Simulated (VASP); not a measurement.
Method: PBE GGA with D3 dispersion (Becke-Johnson damping), VASP's PBE PAW potentials (set 64) (plane waves; VASP).

A VASP calculation is set up with these files.

**KPOINTS**
```
Automatic mesh
0
Gamma
5 5 1
0 0 0
```

**INCAR**
```
SYSTEM = WS2 on Ni
PREC = Normal
ENCUT = 350
EDIFF = 1E-6
NELM = 100
ALGO = Normal
LREAL = Auto
LASPH = .TRUE.
ISMEAR = 1
SIGMA = 0.1
GGA = PE
IVDW = 12
LMAXMIX = 6
ISPIN = 2
MAGMOM = 0.7 0.7 0.7 0.7 0.7 0.7 0.7 0.7 0.7 0.7 0.7 0.7 0.7 0.7 0.7 0.7 0.7 0.7 0.7 0.7 0.7 0.7 0.7 0.7 0.7 0.7 0.7 0.7 0.0 0.0 0.0 0.0 0.0 0.0 0.0 0.0 0.0 0.0 0.0 0.0
LORBIT = 11
LWAVE = .FALSE.
LCHARG = .FALSE.
NELMIN = 4
LDIPOL = .TRUE.
IDIPOL = 3
DIPOL = 0.5 0.5 0.5
SYMPREC = 1E-4
LVHAR = .TRUE.
```

**POSCAR**
```
WS2 on Ni
27.1507390
  0.2320378830   0.0000000000   0.0000000000
 -0.1160189415   0.2009506997   0.0000000000
  0.0000000000   0.0000000000   1.0000000000
Ni W S
28 4 8
Direct
  0.0000000000   0.0000000000   0.2754772150
  0.2379715621   0.0472349859   0.3509524390
  0.1909538770   0.2383502182   0.4265398564
  0.0000000000   0.0000000000   0.5017843480
  0.1427428488   0.4285281658   0.2754821442
  0.3809257335   0.4761238048   0.3510161383
  0.3333330000   0.6666670000   0.4272729114
  0.1435971894   0.4253790718   0.5048592252
  0.2857853170   0.8572571512   0.2754821442
  0.5238761952   0.9048019287   0.3510161383
  0.4752148030   0.0943260758   0.4266615004
  0.2817818824   0.8564028106   0.5048592252
  0.4284436448   0.2856540829   0.2754823992
  0.6666670000   0.3333330000   0.3510611488
  0.6191112728   0.5247851970   0.4266615004
  0.4306666645   0.2873780709   0.5021351815
  0.5714718342   0.7142146830   0.2754821442
  0.8092634237   0.7620284379   0.3509524390
  0.7616497818   0.9526036588   0.4265398564
  0.5746209282   0.7182181176   0.5048592252
  0.7143459171   0.1427895619   0.2754823992
  0.9527650141   0.1907365763   0.3509524390
  0.9056739242   0.3808887272   0.4266615004
  0.7126219291   0.1432885936   0.5021351815
  0.8572104381   0.5715563552   0.2754823992
  0.0951980713   0.6190742665   0.3510161383
  0.0473963412   0.8090461230   0.4265398564
  0.8567114064   0.5693333355   0.5021351815
  0.3331040780   0.1671820482   0.6639974516
  0.3333330000   0.6666670000   0.6642415962
  0.8328179518   0.1659230298   0.6639974516
  0.8340769702   0.6668959220   0.6639974516
  0.1664753110   0.3330657410   0.7232861890
  0.1656322226   0.3354485902   0.6054415377
  0.1665914300   0.8335246890   0.7232861890
  0.1698173677   0.8343677774   0.6054415377
  0.6666670000   0.3333330000   0.7233228253
  0.6666670000   0.3333330000   0.6058337683
  0.6669342590   0.8334085700   0.7232861890
  0.6645514098   0.8301826323   0.6054415377
```

POTCAR, in this order: Ni W S (PBE.64 set). Program: vasp_std. Read from the step before: WAVECAR.

Output

File OSZICAR:
```
       N       E                     dE             d eps       ncg     rms          rms(c)
DAV:   1    -0.238837911400E+03   -0.23884E+03   -0.13512E-03  6612   0.327E-01    0.641E-01
DAV:   2    -0.239667350741E+03   -0.82944E+00   -0.83830E-01  6344   0.108E+01    0.171E+01
DAV:   3    -0.238810985391E+03    0.85637E+00   -0.73073E-01  6014   0.960E+00    0.100E+00
DAV:   4    -0.238835422829E+03   -0.24437E-01   -0.13794E-02  6143   0.115E+00    0.605E-01
DAV:   5    -0.238836796263E+03   -0.13734E-02   -0.42839E-03  4999   0.613E-01    0.179E-01
DAV:   6    -0.238836980033E+03   -0.18377E-03   -0.91050E-04  4952   0.269E-01    0.155E-01
DAV:   7    -0.238836941163E+03    0.38870E-04   -0.32214E-04  4838   0.161E-01    0.450E-02
DAV:   8    -0.238836950605E+03   -0.94423E-05   -0.55281E-05  5003   0.754E-02    0.473E-02
DAV:   9    -0.238836947802E+03    0.28034E-05   -0.23008E-05  4700   0.484E-02    0.382E-02
DAV:  10    -0.238836948527E+03   -0.72509E-06   -0.91466E-06  4598   0.351E-02
   1 F= -.25483317E+03 E0= -.25483043E+03  d E =-.821380E-02  mag=    16.8700
```

### OUTCAR
```
------------------------ aborting loop because EDIFF is reached ----------------------------------------
 Edisp (eV)  -15.99622
  FORCE on cell =-STRESS in cart. coord.  units (eV):
  Direction    XX          YY          ZZ          XY          YZ          ZX
  --------------------------------------------------------------------------------------
  Total      16.84592    16.84592   -15.94531    -0.00003     0.00000     0.00000
  in kB      28.92091    28.92091   -27.37475    -0.00006     0.00000     0.00000
  external pressure =       10.16 kB  Pullay stress =        0.00 kB
  volume of cell :      933.24
      direct lattice vectors                 reciprocal lattice vectors
     6.300000000  0.000000000  0.000000000     0.158730159  0.091642901  0.000000000
    -3.150000000  5.455960000  0.000000000     0.000000000  0.183285801  0.000000000
     0.000000000  0.000000000 27.150739000     0.000000000  0.000000000  0.036831410
 POSITION                                       TOTAL-FORCE (eV/Angst)
 -----------------------------------------------------------------------------------
      0.00000      0.00000      7.47941        -0.000000     -0.000000      0.020440
      1.35043      0.25771      9.52862        -0.002252      0.010439      0.026015
      0.45221      1.30043     11.58087        -0.019612      0.017217      0.109042
      0.00000      0.00000     13.62382        -0.000000     -0.000000     -0.056937
     -0.45058      2.33803      7.47954         0.003460      0.005710      0.028792
      0.90004      2.59771      9.53035        -0.006601      0.018605      0.047022
     -0.00000      3.63731     11.60078        -0.000000     -0.000000      0.286980
     -0.43528      2.32085     13.70730        -0.018847      0.068054      0.102197
     -0.89991      4.67716      7.47954         0.003215     -0.005851      0.028792
      0.45029      4.93656      9.53035        -0.012812     -0.015019      0.047022
      2.69673      0.51464     11.58418        -0.005929      0.004099      0.130163
     -0.92244      4.67250     13.70730         0.068360     -0.017705      0.102197
      1.79938      1.55852      7.47955         0.006150      0.003537      0.036965
      3.15000      1.81865      9.53157        -0.000000     -0.000000      0.038731
      2.24733      2.86321     11.58418         0.006515      0.003085      0.130163
      1.80796      1.56792     13.63334        -0.051065     -0.008868     -0.027358
      1.35050      3.89673      7.47954        -0.006675      0.000141      0.028792
      2.69797      4.15760      9.52862         0.010166     -0.003270      0.026015
      1.79769      5.19737     11.58087        -0.005105     -0.025593      0.109042
      1.35772      3.91857     13.70730        -0.049513     -0.050349      0.102197
      4.05059      0.77905      7.47955        -0.006138      0.003557      0.036965
      5.40160      1.04065      9.52862        -0.007915     -0.007169      0.026015
      4.50595      2.07811     11.58418        -0.000585     -0.007185      0.130163
      4.03816      0.78178     13.63334         0.033212     -0.039789     -0.027358
      3.60002      3.11839      7.47955        -0.000012     -0.007094      0.036965
     -1.35034      3.37764      9.53035         0.019413     -0.003586      0.047022
     -2.24990      4.41412     11.58087         0.024716      0.008375      0.109042
      3.60388      3.10626     13.63334         0.017852      0.048657     -0.027358
      1.57193      0.91214     18.02802         0.011216      0.001249      0.277458
     -0.00000      3.63731     18.03465        -0.000000     -0.000000      0.269210
      4.72410      0.90527     18.02802        -0.006690      0.009089      0.277458
      3.15396      3.63856     18.02802        -0.004526     -0.010338      0.277458
     -0.00036      1.81719     19.63775        -0.037140     -0.010527     -0.539284
     -0.01318      1.83019     16.43819         0.014559     -0.049001     -0.131734
     -1.57608      4.54768     19.63775         0.009453      0.037428     -0.539284
     -1.55841      4.55228     16.43819        -0.049716      0.011892     -0.131734
      3.15000      1.81865     19.63875        -0.000000     -0.000000     -0.591941
      3.15000      1.81865     16.44883        -0.000000     -0.000000     -0.144322
      1.57645      4.54704     19.63775         0.027687     -0.026900     -0.539284
      1.57160      4.52944     16.43819         0.035157      0.037109     -0.131734
 -----------------------------------------------------------------------------------
    total drift:                               -0.013556      0.007443      0.100095
  FREE ENERGIE OF THE ION-ELECTRON SYSTEM (eV)
  ---------------------------------------------------
  free  energy   TOTEN  =      -254.8331676608 eV

  energy  without entropy=     -254.8249538626  energy(sigma->0) =     -254.83042973

 total charge

# of ion       s       p       d       tot
------------------------------------------
    1        0.528   0.453   8.328   9.309
    2        0.530   0.568   8.349   9.446
    3        0.528   0.564   8.346   9.438
    4        0.527   0.459   8.352   9.338
    5        0.528   0.453   8.328   9.309
    6        0.529   0.567   8.348   9.444
    7        0.521   0.554   8.340   9.415
    8        0.508   0.452   8.339   9.299
    9        0.528   0.453   8.328   9.309
   10        0.529   0.567   8.348   9.444
   11        0.526   0.562   8.346   9.433
   12        0.508   0.452   8.339   9.299
   13        0.527   0.453   8.328   9.308
   14        0.528   0.567   8.346   9.441
   15        0.526   0.562   8.346   9.433
   16        0.525   0.457   8.350   9.332
   17        0.528   0.453   8.328   9.309
   18        0.530   0.568   8.349   9.446
   19        0.528   0.564   8.346   9.438
   20        0.508   0.452   8.339   9.299
   21        0.527   0.453   8.328   9.308
   22        0.530   0.568   8.349   9.446
   23        0.526   0.562   8.346   9.433
   24        0.525   0.457   8.350   9.332
   25        0.527   0.453   8.328   9.308
   26        0.529   0.567   8.348   9.444
   27        0.528   0.564   8.346   9.438
   28        0.525   0.457   8.350   9.332
   29        0.557   0.699   4.251   5.507
   30        0.560   0.704   4.261   5.526
   31        0.557   0.699   4.251   5.507
   32        0.557   0.699   4.251   5.507
   33        1.361   2.347   0.000   3.707
   34        1.361   2.337   0.000   3.698
   35        1.361   2.347   0.000   3.707
   36        1.361   2.337   0.000   3.698
   37        1.361   2.344   0.000   3.705
   38        1.364   2.339   0.000   3.703
   39        1.361   2.347   0.000   3.707
   40        1.361   2.337   0.000   3.698
--------------------------------------------------
tot         27.827  35.791 250.583 314.201

...
```
(Selected blocks of OUTCAR.)

**OUTCAR**
```
 val. band max:        2.4597052285   @ k =   0.4000   0.0000   0.0000

 cond. band min:       2.4633717443   @ k =   0.2000   0.0000   0.0000


 Fermi energy:         2.4609730415

 spin component 1

 k-point     1 :       0.0000    0.0000    0.0000
  band No.  band energies     occupation
      1     -13.4392      1.00000
      2     -11.9668      1.00000
      3     -11.3138      1.00000
      4     -11.3122      1.00000
      5     -11.3122      1.00000
      6     -10.9924      1.00000
      7     -10.9923      1.00000
      8     -10.9795      1.00000
      9      -6.6022      1.00000
     10      -5.5182      1.00000
     11      -5.1925      1.00000
     12      -5.1924      1.00000
     13      -5.1763      1.00000
     14      -5.0031      1.00000
     15      -3.9601      1.00000
     16      -3.9509      1.00000
     17      -3.9509      1.00000
     18      -3.6313      1.00000
     19      -3.2303      1.00000
     20      -3.2303      1.00000
     21      -3.2261      1.00000
     22      -2.9221      1.00000
     23      -2.6098      1.00000
     24      -2.6072      1.00000
     25      -2.6072      1.00000
     26      -2.6052      1.00000
     27      -2.6052      1.00000
     28      -2.5824      1.00000
     29      -2.2053      1.00000
     30      -2.1905      1.00000
     31      -2.1905      1.00000
     32      -2.1778      1.00000
     33      -2.1778      1.00000
     34      -2.1708      1.00000
     35      -1.9359      1.00000
     36      -1.9359      1.00000
     37      -1.9230      1.00000
     38      -1.8018      1.00000
     39      -1.8018      1.00000
     40      -1.8012      1.00000
     41      -1.7868      1.00000
     42      -1.7806      1.00000
     43      -1.7806      1.00000
     44      -1.5727      1.00000
     45      -1.5726      1.00000
     46      -1.5693      1.00000
     47      -1.5666      1.00000
     48      -1.5666      1.00000
     49      -1.5544      1.00000
...
```

This is a single-point run on a geometry that is not relaxed: forces reach 0.59 eV/Å. The moments were started parallel, and other spin orders were not tried in this run. Unless said otherwise, spin-orbit coupling is left out, though it shifts the bands of the heavy elements here.

The cell is a stack of two materials on one in-plane lattice, which compresses the nickel in the plane: its Ni–Ni distances are about 2.38 Å within the inner layers and 2.47 Å between them. Energies, moments and stress are those of this strained slab.
